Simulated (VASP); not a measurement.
Ge (diamond): the LDA gap over mesh and path against the volume, with the cell scaled uniformly; LDA's own equilibrium is at 22.123 Å³/atom. VASP (PAW), 400 eV cut-off, 9×9×9 Γ-centred mesh, Gaussian smearing of 0.050 eV, potentials Ge_d.  Fit the value as a straight line in ln V.

```
V (Å³/atom)  LDA gap over mesh and path (eV)
-----------  -------------------------------
20.132                                 0.307
20.795                                 0.340
21.459                                 0.235
22.123                                 0.067
```

Task: Fit the rows as the text says and predict the value at 19.468.

Result: The slope against ln V is -2.60 eV. It isn't the deformation potential of any one gap, since the conduction-band minimum changes valley along the rows: under strong compression it lies near X, where the gap shrinks with pressure. The line misses the rows by up to 0.063 and gives 0.449 at 19.468. The run gave 0.250, -0.199 from the line, so a single straight line doesn't hold across the change of valley, which already shows in the rows as the gap's fall from 0.340 to 0.307.

Left out are failed runs and those whose mesh is unfit for this quantity.

The compound is Ge in the diamond structure.
